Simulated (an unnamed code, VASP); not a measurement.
# Te2Mo in two plane-wave programs, part 2 of 2

Aim: how closely do two programs agree when they are given the same cell, functional and k mesh? The structure shown is the start of the unnamed-code relaxation below; VASP solves that cell, so the two are compared at the walk's first step.

VASP 6.6.1 and the unnamed code.

So far: Starting point; the unnamed code: relaxation, PBEsol with D3(BJ); VASP: single point, PBEsol with D3(BJ), start cell.

## 3. VASP: single point, PBEsol with D3(BJ), start cell (continued)

Level of this step: PBEsol with D3(BJ), no spin polarisation; plane waves and PAW (Mo_sv, Te) (VASP).

Numbers of over 12 decimals in the logs are rounded to 6 here.

OUTCAR, selected parts (step 3):

```text
ion  position               nearest neighbor table
   1  0.333  0.667  0.134-   6 2.71   6 2.71   6 2.71   5 2.71   5 2.71   5 2.71
   2  0.667  0.333  0.230-   7 2.71   7 2.71   7 2.71   8 2.71   8 2.71   8 2.71
   3  0.333  0.667  0.326-  10 2.71  10 2.71  10 2.71   9 2.71   9 2.71   9 2.71
   4  0.667  0.333  0.422-  11 2.71  11 2.71  11 2.71  12 2.71  12 2.71  12 2.71
   5  0.667  0.333  0.110-   1 2.71   1 2.71   1 2.71   6 3.60
   6  0.667  0.333  0.159-   1 2.71   1 2.71   1 2.71   5 3.60
   7  0.333  0.667  0.206-   2 2.71   2 2.71   2 2.71   8 3.60
   8  0.333  0.667  0.255-   2 2.71   2 2.71   2 2.71   7 3.60
   9  0.667  0.333  0.301-   3 2.71   3 2.71   3 2.71  10 3.60
  10  0.667  0.333  0.351-   3 2.71   3 2.71   3 2.71   9 3.60
  11  0.333  0.667  0.397-   4 2.71   4 2.71   4 2.71  12 3.60
  12  0.333  0.667  0.446-   4 2.71   4 2.71   4 2.71  11 3.60

  LATTYP: Found a hexagonal cell.
 ALAT       =     3.5200000000
 C/A-ratio  =    20.7045437500

 Subroutine GETGRP returns: Found 12 space group operations
 (whereof  6 operations were pure point group operations)

The static configuration has the point symmetry C_3v.
 The point group associated with its full space group is D_3d.

 Found     12 irreducible k-points:

   k-points           NKPTS =     12   k-points in BZ     NKDIM =     12   number of bands    NBANDS=     64

   dimension x,y,z NGX =    24 NGY =   24 NGZ =  480
   dimension x,y,z NGXF=    48 NGYF=   48 NGZF=  960

   ENCUT  =  400.0 eV  29.40 Ry    5.42 a.u.   5.74  5.74118.85*2*pi/ulx,y,z

   NELECT =     104.0000    total number of electrons

 k-points in reciprocal lattice and weights: Automatic mesh
   0.00000000  0.00000000  0.00000000       0.012
   0.11111111  0.00000000  0.00000000       0.074
   0.22222222  0.00000000  0.00000000       0.074
   0.33333333  0.00000000  0.00000000       0.074
   0.44444444  0.00000000  0.00000000       0.074
   0.11111111  0.11111111  0.00000000       0.074
   0.22222222  0.11111111  0.00000000       0.148
   0.33333333  0.11111111  0.00000000       0.148
   0.44444444  0.11111111  0.00000000       0.074
   0.22222222  0.22222222  0.00000000       0.074
   0.33333333  0.22222222  0.00000000       0.148
   0.33333333  0.33333333  0.00000000       0.025

 dipolmoment           0.000000      0.000000      0.000008 electrons x Angstroem

 average (electrostatic) potential at core
       1 -81.1857       2 -81.1861       3 -81.1861       4 -81.1856       5 -93.8923
       6 -93.9118       7 -93.9188       8 -93.9183       9 -93.9183      10 -93.9188
      11 -93.9118      12 -93.8922

 E-fermi :   0.5379

 k-point     1 :       0.0000    0.0000    0.0000
  band No.  band energies     occupation
    ...
     48      -0.9092      2.00000
     49      -0.7735      2.00000
     50      -0.0555      2.00000
     51       0.0641      2.00000
     52       0.1221      2.00000
     53       3.0393      0.00000
     54       3.0393      0.00000
     55       3.0676      0.00000
     56       3.0676      0.00000
     57       3.1111      0.00000
    ...

 k-point     2 :       0.1111    0.0000    0.0000
  band No.  band energies     occupation
    ...
     48      -0.6802      2.00000
     49      -0.6736      2.00000
     50      -0.0438      2.00000
     51      -0.0189      2.00000
     52       0.0201      2.00000
     53       2.4917      0.00000
     54       2.4950      0.00000
     55       2.5104      0.00000
     56       2.5305      0.00000
     57       2.5511      0.00000
    ...

 k-point     3 :       0.2222    0.0000    0.0000
  band No.  band energies     occupation
    ...
     48      -0.8474      2.00000
     49      -0.8315      2.00000
     50      -0.6356      2.00000
     51      -0.6043      2.00000
     52      -0.5402      2.00000
     53       1.4780      0.00000
     54       1.5826      0.00000
     55       1.7262      0.00000
     56       1.8705      0.00000
     57       2.0598      0.00000
    ...

 Edisp (eV)   -5.63148

  Total      -8.57802    -8.57802    -5.97216     0.00000    -0.00000     0.00000
  in kB     -17.57410   -17.57411   -12.23538     0.00000    -0.00000     0.00000
  external pressure =      -15.79 kB  Pullay stress =        0.00 kB

  energy-cutoff  :      400.00
  volume of cell :      782.03
      direct lattice vectors                 reciprocal lattice vectors
     3.520000000  0.000000000  0.000000000     0.284090909  0.164019932  0.000000000
    -1.760000000  3.048410000  0.000000000     0.000000000  0.328039863  0.000000000
     0.000000000  0.000000000 72.879994000     0.000000000  0.000000000  0.013721187

 POSITION                                       TOTAL-FORCE (eV/Angst)
 -----------------------------------------------------------------------------------
      0.00000      2.03227      9.80002         0.000000     -0.000000      0.017301
      1.76000      1.01614     16.77999         0.000000      0.000000      0.000530
      0.00000      2.03227     23.76001         0.000000     -0.000000     -0.000530
      1.76000      1.01614     30.73998        -0.000000      0.000000     -0.017301
      1.76000      1.01614      8.00000        -0.000000     -0.000000      0.192426
      1.76000      1.01614     11.59999        -0.000000      0.000000      0.017624
      0.00000      2.03227     14.98002         0.000000     -0.000000      0.019179
      0.00000      2.03227     18.58001        -0.000000     -0.000000     -0.017349
      1.76000      1.01614     21.95999         0.000000     -0.000000      0.017349
      1.76000      1.01614     25.55998        -0.000000      0.000000     -0.019179
      0.00000      2.03227     28.94001        -0.000000     -0.000000     -0.017624
      0.00000      2.03227     32.54000         0.000000      0.000000     -0.192426
 -----------------------------------------------------------------------------------
    total drift:                                0.000000     -0.000189      0.000276

  FREE ENERGIE OF THE ION-ELECTRON SYSTEM (eV)
  ---------------------------------------------------
  free  energy   TOTEN  =       -84.3180919474 eV

  energy  without entropy=      -84.3180919474  energy(sigma->0) =      -84.31809195

 vacuum level on the upper side and lower side of the slab         4.902         4.902

 total charge
# of ion       s       p       d       tot
------------------------------------------
    1        2.257   6.148   3.992  12.397
    2        2.258   6.147   3.993  12.399
    3        2.258   6.147   3.993  12.399
    4        2.257   6.148   3.992  12.397
    5        1.384   1.979   0.062   3.425
    6        1.386   1.971   0.065   3.422
    7        1.386   1.970   0.065   3.421
    8        1.386   1.970   0.065   3.421
    9        1.386   1.970   0.065   3.421
   10        1.386   1.970   0.065   3.421
   11        1.386   1.971   0.065   3.422
   12        1.384   1.979   0.062   3.425
--------------------------------------------------
tot         20.115  40.371  16.482  76.968

[... 3 further parts left out ...]
```

This run has no spin polarisation, so a moment on Mo, if there is one, isn't seen.

## 4. Comparison

Known differences besides the potentials themselves: the unnamed code cuts the interaction across the vacuum, VASP repeats the sheet with a dipole correction (LDIPOL); the data sets hold 184 valence electrons in the unnamed code (on its PAW soft_1 files) and 104 in VASP; the unnamed code makes its cores anew for this functional, VASP keeps those of its PBE data sets; the unnamed code takes its cutoff from its data sets, VASP runs at 400 eV. Total energies have different zeros and are not compared.

Forces on 8 of the 12 atoms, those with the largest forces and the largest differences (eV/Å; atoms numbered as in POSCAR):

```csv
atom,"unnamed code x, y, z","VASP x, y, z"
Mo4,"0.000, 0.000, -0.018","0.000, 0.000, -0.017"
Te5,"0.000, 0.000, 0.224","0.000, 0.000, 0.192"
Te7,"0.000, 0.000, 0.051","0.000, 0.000, 0.019"
Te8,"0.000, 0.000, -0.049","0.000, 0.000, -0.017"
Te9,"0.000, 0.000, 0.049","0.000, 0.000, 0.017"
Te10,"0.000, 0.000, -0.051","0.000, 0.000, -0.019"
Te11,"0.000, 0.000, 0.014","0.000, 0.000, -0.018"
Te12,"0.000, 0.000, -0.224","0.000, 0.000, -0.192"
```

The forces differ by 15 meV/Å r.m.s., which is 32.3 % of the r.m.s. force of 0.046 eV/Å (both taken over all components). Where the cell holds vacuum, a pressure given here is an average over it and none of the material.

## 5. What came out

```yaml
r_m_s_force_difference_single_point_pbesol_with_d3_bj_start_cell: 15 meV/Å
```

In words: The r.m.s. force difference is 15 meV/Å (single point, PBEsol with D3(BJ), start cell), beyond the 12 meV/Å picked in this series as the mark of a large difference. The data sets hold unlike numbers of valence electrons (184 in the unnamed code and 104 in VASP), so part of the differences may come from the potentials. What causes the difference of the single point, PBEsol with D3(BJ), start cell pair stays open here. Such differences can come from data sets, numerical settings and the points named under the comparisons, not from the functional's error against experiment.

Wall times of the underlying runs (PBEsol+D3(BJ), Te2Mo, 12 atoms, k-mesh 9×9×1), on shared hosts:

| program | run | cutoff | hardware | wall time |
| --- | --- | --- | --- | --- |
| VASP | SCF | 400 eV | 2 MPI ranks of AMD EPYC 7R43 (Zen 3) | not given |
| unnamed code | cell relaxation | 420 eV | 8 threads of Arm Neoverse V1 | 2.1 min |

[Lines on the potential files, build, host, timing and source positions are cut from VASP's logs without a mark.]

[Logs are printed without paths, hosts, clocks, repeated set-up lines and the standing remarks that a program may print on its own settings, such as how far it seeks lower states.]

[Hosts, paths, dates, database ids (printed as entryN), source tags and the programs' standing remarks are cut or masked in the printed files.]

[VASP runs that did not converge can be left out without a line of their own.]
